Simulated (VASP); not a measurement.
Calculation: PBE GGA, VASP's PBE PAW potentials (set 64) (plane waves; VASP).

The input files of a VASP run:

File POSCAR:
```
Er
5.4381770
  0.3334192690  -0.5633529398   0.0000000000
  0.3334192690   0.5633529398   0.0000000000
  0.0000000000   0.0000000000   1.0000000000
Er
2
Cartesian
  0.3334192690   0.1877846888   0.2500000000
  0.3517373236  -0.1877846888   0.7500000000
```

INCAR:
```
LCHARG = F
ENCUT = 400
GGA = PE   ! PBE
PREC = Accurate
LREAL = F   ! projection in real space or not
LWAVE = F
LASPH = T   ! aspherical one-centre terms
ISMEAR = 1
LMAXMIX = 6
SYSTEM = Er
SIGMA = 0.1
EDIFF = 1E-6
ALGO = Normal   ! blocked Davidson
NELM = 100   ! most electronic steps
ISIF = 2   ! forces and stress, cell fixed
```

**KPOINTS**
```
K-points
0
G
  11 11 6
```

POTCAR, in this order: Er_3 (PBE.64 set). Program: vasp_std.

What VASP printed:

### OSZICAR
```
       N       E                     dE             d eps       ncg     rms          rms(c)
DAV:   1     0.392932882611E+02    0.39293E+02   -0.78463E+03 10935   0.118E+03
DAV:   2    -0.654852640951E+01   -0.45842E+02   -0.44511E+02 10568   0.483E+02
DAV:   3    -0.886946878981E+01   -0.23209E+01   -0.21548E+01 11371   0.563E+01
DAV:   4    -0.896966388098E+01   -0.10020E+00   -0.96070E-01 11397   0.103E+01
DAV:   5    -0.897473823634E+01   -0.50744E-02   -0.49743E-02 10963   0.184E+00    0.247E+01
DAV:   6    -0.897159870254E+01    0.31395E-02   -0.30586E-02 10688   0.341E+00    0.147E+01
DAV:   7    -0.898201439683E+01   -0.10416E-01   -0.52698E-02 10291   0.442E+00    0.382E-01
DAV:   8    -0.898181214090E+01    0.20226E-03   -0.34290E-03 10419   0.810E-01    0.101E-01
DAV:   9    -0.898181884859E+01   -0.67077E-05   -0.19581E-04 10870   0.196E-01    0.318E-02
DAV:  10    -0.898181271063E+01    0.61380E-05   -0.26008E-05 10766   0.660E-02    0.418E-02
DAV:  11    -0.898181353177E+01   -0.82115E-06   -0.14943E-06  6908   0.192E-02
   1 F= -.89818135E+01 E0= -.89825161E+01  d E =0.210769E-02
```

### OUTCAR
```
------------------------ aborting loop because EDIFF is reached ----------------------------------------
  FORCE on cell =-STRESS in cart. coord.  units (eV):
  Direction    XX          YY          ZZ          XY          YZ          ZX
  --------------------------------------------------------------------------------------
  Total       -0.1769346      0.4774354      0.7087185     -0.1724790      0.0000000      0.0000000
  in kB       -4.6920447     12.6608821     18.7941681     -4.5738891      0.0000000      0.0000000
  external PRESSURE =       8.9210018 kB  Pullay stress =       0.0000000 kB
  volume of cell :       60.42
      direct lattice vectors                 reciprocal lattice vectors
     1.813193000 -3.063613000  0.000000000     0.275756635 -0.163205992  0.000000000
     1.813193000  3.063613000  0.000000000     0.275756635  0.163205992  0.000000000
     0.000000000  0.000000000  5.438177000     0.000000000  0.000000000  0.183885151
 POSITION                                       TOTAL-FORCE (eV/Angst)
 -----------------------------------------------------------------------------------
      1.81319      1.02121      1.35954         0.169071      0.027648      0.000000
      1.91281     -1.02121      4.07863        -0.169071     -0.027648      0.000000
 -----------------------------------------------------------------------------------
    total drift:                                0.000008      0.000000      0.000000
  FREE ENERGIE OF THE ION-ELECTRON SYSTEM (eV)
  ---------------------------------------------------
  free  energy   TOTEN  =        -8.9818135318 eV

  energy  without entropy=       -8.9839212195  energy(sigma->0) =       -8.98251609
```
(Selected blocks of OUTCAR.)

The 4f electrons are frozen in the core of the lanthanide potential, so 4f levels, which can set the real gap, and their magnetism are missing.

The compound is Er in the hcp structure. The cell was not relaxed at this level, atoms are displaced from their ideal sites.
